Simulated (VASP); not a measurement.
These are PBEsol GGA, VASP's PBE PAW potentials (set 64) (plane waves; VASP 6.6.1) values and carry that method's errors.

A VASP calculation is set up with these files.

INCAR:
```
ALGO = Normal
EDIFF = 1E-7
EDIFFG = -0.01
ENCUT = 480
GGA = PS
IBRION = 2
ISIF = 3
ISMEAR = 1
LASPH = .TRUE.
LCHARG = .FALSE.
LMAXMIX = 6
LREAL = .FALSE.
LWAVE = .FALSE.
NELM = 100
NSW = 40
PREC = Accurate
PSTRESS = 150
SIGMA = 0.1
SYSTEM = Cu3Au
```

### KPOINTS
```
Automatic mesh
0
Gamma
8 8 8
0 0 0
```

### POSCAR
```
Cu3Au
1.0
  3.7137839011   0.0000000000   0.0000000000
  0.0000000000   3.7137839011   0.0000000000
  0.0000000000   0.0000000000   3.7137839011
Cu Au
3 1
Cartesian
  0.0000000000   1.8568919505   1.8568919505
  1.8568919505   0.0000000000   1.8568919505
  1.8568919505   1.8568919505   0.0000000000
  0.0000000000   0.0000000000   0.0000000000
```

POTCAR, in this order: Cu Au (PBE.64 set). Program: vasp_std.

Energy and stress use the plane-wave basis of the starting cell. Unless said otherwise, spin-orbit coupling is left out, though it shifts the bands of the heavy elements here.

Problem. Predict the energy per atom (σ→0), volume per atom, band gap (on the k-mesh).

Solution. 
```
Item                                                        Result
------------------------  ----------------------------------------
energy per atom (σ→0)                               -4.218 eV/atom
band gap (on the k-mesh)  none (metal, semimetal or under 0.01 eV)
volume per atom                                     11.92 Å^3/atom
```

### OSZICAR
```
...
DAV:   3    -0.168728005109E+02    0.49666E-03   -0.29658E-03  2026   0.162E+00    0.701E-02
DAV:   4    -0.168727702603E+02    0.30251E-04   -0.12075E-04  2730   0.202E-01    0.502E-02
DAV:   5    -0.168727551518E+02    0.15109E-04   -0.58691E-05  2876   0.191E-01    0.178E-02
DAV:   6    -0.168727520064E+02    0.31454E-05   -0.10599E-05  2770   0.622E-02    0.710E-03
DAV:   7    -0.168727516407E+02    0.36562E-06   -0.31458E-06  2768   0.281E-02    0.186E-03
DAV:   8    -0.168727515094E+02    0.13138E-06   -0.28909E-07  1288   0.723E-03    0.193E-04
DAV:   9    -0.168727515181E+02   -0.87248E-08   -0.31836E-08   928   0.223E-03
   4 F= -.12408827E+02 E0= -.12407461E+02  d E =-.173238E+00
```

The compound is Cu3Au in the L1_2 structure. This run relaxes it under an external pressure of 15 GPa. F and E0 in the last line of OSZICAR include the pressure-volume term; the energy per atom in the table doesn't. Symmetry was kept, so distortions that lower it aren't found.
